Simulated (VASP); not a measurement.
These are PBEsol GGA, VASP's PBE PAW potentials (set 64) (plane waves; VASP) values and carry that method's errors.

The input files of a VASP run:

POSCAR:
```
TiO2
1
    5.2402590000     0.0000000000     0.0000000000
    0.0000000000     9.3569370000     0.0000000000
    0.0000000000     0.0000000000     5.5557460000
Ti O
8 16
Direct
  0.1379100000   0.3710300000   0.4025800000
  0.8620900000   0.6289700000   0.5974200000
  0.3620900000   0.6289700000   0.9025800000
  0.6379100000   0.3710300000   0.0974200000
  0.6379100000   0.1289700000   0.5974200000
  0.3620900000   0.8710300000   0.4025800000
  0.8620900000   0.8710300000   0.0974200000
  0.1379100000   0.1289700000   0.9025800000
  0.4647100000   0.2697100000   0.3899900000
  0.5352900000   0.7302900000   0.6100100000
  0.0352900000   0.7302900000   0.8899900000
  0.9647100000   0.2697100000   0.1100100000
  0.9647100000   0.2302900000   0.6100100000
  0.0352900000   0.7697100000   0.3899900000
  0.5352900000   0.7697100000   0.1100100000
  0.4647100000   0.2302900000   0.8899900000
  0.8166300000   0.0104800000   0.8511900000
  0.1833700000   0.9895200000   0.1488100000
  0.6833700000   0.9895200000   0.3511900000
  0.3166300000   0.0104800000   0.6488100000
  0.3166300000   0.4895200000   0.1488100000
  0.6833700000   0.5104800000   0.8511900000
  0.1833700000   0.5104800000   0.6488100000
  0.8166300000   0.4895200000   0.3511900000
```

**KPOINTS**
```
Automatic mesh
0
Gamma
4 3 4
0.5 0.5 0.5
```

**INCAR**
```
SYSTEM=TiO2
PREC=Accurate; ENCUT=400; LREAL=Auto
LASPH=T; NBANDS=104
EDIFF=1E-6; NELM=100; ALGO=Normal
LMAXMIX=4
ISMEAR=0; SIGMA=0.01
GGA=PS
ISIF=2
LWAVE=F; LCHARG=F
```

POTCAR, in this order: Ti_sv O (PBE.64 set). Program: vasp_std.

At this cut-off the stress carries a Pulay error, which pulls relaxed volumes low.

Q: Predict the energy per atom (σ→0), pressure, largest force.

A: 
```
Property                        Value
---------------------  --------------
energy per atom (σ→0)  -9.342 eV/atom
pressure                  -191.9 kbar
largest force              0.375 eV/Å
```

**OSZICAR**
```
...
DAV:  12    -0.224216273351E+03   -0.12958E-03   -0.50710E-03  2408   0.289E-01    0.114E-01
DAV:  13    -0.224216030183E+03    0.24317E-03   -0.11308E-03  2120   0.119E-01    0.519E-02
DAV:  14    -0.224216040285E+03   -0.10103E-04   -0.26673E-04  2208   0.706E-02    0.380E-02
DAV:  15    -0.224216013524E+03    0.26761E-04   -0.20068E-04  2208   0.597E-02    0.134E-02
DAV:  16    -0.224216019366E+03   -0.58422E-05   -0.63079E-05  2248   0.299E-02    0.956E-03
DAV:  17    -0.224216018270E+03    0.10966E-05   -0.10634E-05  1792   0.142E-02    0.213E-03
DAV:  18    -0.224216018562E+03   -0.29168E-06   -0.15588E-06  1024   0.497E-03
   1 F= -.22421602E+03 E0= -.22421602E+03  d E =-.504895E-13
```

The structure is brookite TiO2 from a computed database, with its cell scaled and not relaxed at this level. The cell is stretched past equilibrium, which is a main reason for the large negative pressure. The run is one of a series of settings (NBANDS = 104 against the base run), some of them coarse on purpose.
